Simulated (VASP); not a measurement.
Computed with LDA (Ceperley-Alder, Perdew-Zunger), VASP's LDA PAW potentials (set 64) (plane waves; VASP 6.6.1).

Input for VASP

### KPOINTS
```
Automatic
0
gamma
  6 6 6
0 0 0
```

### INCAR
```
# general
SYSTEM  = Cr
PREC    = Accurate
ENCUT   = 300
LREAL   = .False.
LASPH   = .True.

# electronic loop
EDIFF   = 1E-6
NELM    = 100
ALGO    = Normal
LMAXMIX = 4

# smearing
ISMEAR  = 0
SIGMA   = 0.1

# spin
ISPIN   = 2

# ions
ISIF    = 2

# output
LWAVE   = .False.
LCHARG  = .False.
LORBIT  = 11
```

POSCAR:
```
Cr
1.0
  2.9689000000   0.0000000000   0.0000000000
  0.0000000000   2.9689000000   0.0000000000
  0.0000000000   0.0000000000   2.9689000000
Cr
2
direct
  0.0057460000  -0.0039820000  -0.0026320000
  0.4942540000   0.5039820000   0.5026320000
```

POTCAR, in this order: Cr_pv (LDA.64 set). Program: vasp_std. The INCAR's line for the spin-polarised start is left out here.

Output of the run:

### OSZICAR
```
       N       E                     dE             d eps       ncg     rms          rms(c)
DAV:   1     0.172757871100E+03    0.17276E+03   -0.10433E+04  8934   0.106E+03
DAV:   2    -0.158684849741E+02   -0.18863E+03   -0.18418E+03  8702   0.351E+02
DAV:   3    -0.217179952143E+02   -0.58495E+01   -0.57490E+01  9100   0.740E+01
DAV:   4    -0.218185110149E+02   -0.10052E+00   -0.10030E+00 12212   0.819E+00
DAV:   5    -0.218198314798E+02   -0.13205E-02   -0.13202E-02  9434   0.793E-01    0.238E+01
DAV:   6    -0.206709632691E+02    0.11489E+01   -0.19796E+01  8701   0.467E+01    0.446E+00
DAV:   7    -0.206930797293E+02   -0.22116E-01   -0.50302E-01  8980   0.625E+00    0.232E+00
DAV:   8    -0.206858793465E+02    0.72004E-02   -0.12829E-02 11305   0.107E+00    0.106E+00
DAV:   9    -0.206743362721E+02    0.11543E-01   -0.68736E-03  9544   0.829E-01    0.184E-01
DAV:  10    -0.206745781909E+02   -0.24192E-03   -0.73191E-04  9942   0.249E-01    0.529E-02
DAV:  11    -0.206745952505E+02   -0.17060E-04   -0.24054E-05 11212   0.451E-02    0.246E-02
DAV:  12    -0.206746018419E+02   -0.65914E-05   -0.27573E-06  8905   0.979E-03    0.985E-03
DAV:  13    -0.206746023005E+02   -0.45864E-06   -0.37000E-07  5375   0.497E-03
   1 F= -.20674602E+02 E0= -.20672120E+02  d E =-.496550E-02  mag=     0.0001
```

**OUTCAR**
```
------------------------ aborting loop because EDIFF is reached ----------------------------------------
  FORCE on cell =-STRESS in cart. coord.  units (eV):
  Direction    XX          YY          ZZ          XY          YZ          ZX
  --------------------------------------------------------------------------------------
  Total       -6.3453997     -6.3562014     -6.3617149      0.0078762     -0.0034411      0.0051243
  in kB     -388.4926979   -389.1540244   -389.4915788      0.4822126     -0.2106818      0.3137331
  external PRESSURE =    -389.0461004 kB  Pullay stress =       0.0000000 kB
  volume of cell :       26.17
      direct lattice vectors                 reciprocal lattice vectors
     2.968900000  0.000000000  0.000000000     0.336825087  0.000000000  0.000000000
     0.000000000  2.968900000  0.000000000     0.000000000  0.336825087  0.000000000
     0.000000000  0.000000000  2.968900000     0.000000000  0.000000000  0.336825087
 POSITION                                       TOTAL-FORCE (eV/Angst)
 -----------------------------------------------------------------------------------
      0.01706      2.95708      2.96109        -0.078584      0.052951      0.034516
      1.46739      1.49627      1.49226         0.078584     -0.052951     -0.034516
 -----------------------------------------------------------------------------------
    total drift:                                0.000000      0.000000      0.000000
  FREE ENERGIE OF THE ION-ELECTRON SYSTEM (eV)
  ---------------------------------------------------
  free  energy   TOTEN  =       -20.6746023005 eV

  energy  without entropy=      -20.6696368036  energy(sigma->0) =      -20.67211955

 total charge

# of ion       s       p       d       tot
------------------------------------------
    1        0.389   6.330   4.101  10.820
    2        0.389   6.330   4.101  10.820
--------------------------------------------------
tot          0.778  12.660   8.202  21.640

 magnetization (x)

# of ion       s       p       d       tot
------------------------------------------
    1        0.000  -0.000  -0.000  -0.000
    2        0.000  -0.000  -0.000  -0.000
--------------------------------------------------
tot          0.000  -0.000  -0.000  -0.000
```
(Selected blocks of OUTCAR.)

At this cut-off the stress carries a Pulay error, which pulls relaxed volumes low. The run has a spin-polarised start. Other spin orders were not tried in this run. It ends with no moments, whereas real chromium is antiferromagnetic at low temperature.

The structure comes from a computed database's Cr entry; how it stands against other phases isn't given here. The cell was not relaxed at this level, atoms are displaced from their ideal sites. The k-mesh is coarse (spacing up to 0.35 per Å, 2π included), so the numbers may not be converged in it. The run is one of a series of settings (GGA removed, POTCAR Cr_pv (LDA.64 set) against the base run), some of them coarse on purpose.
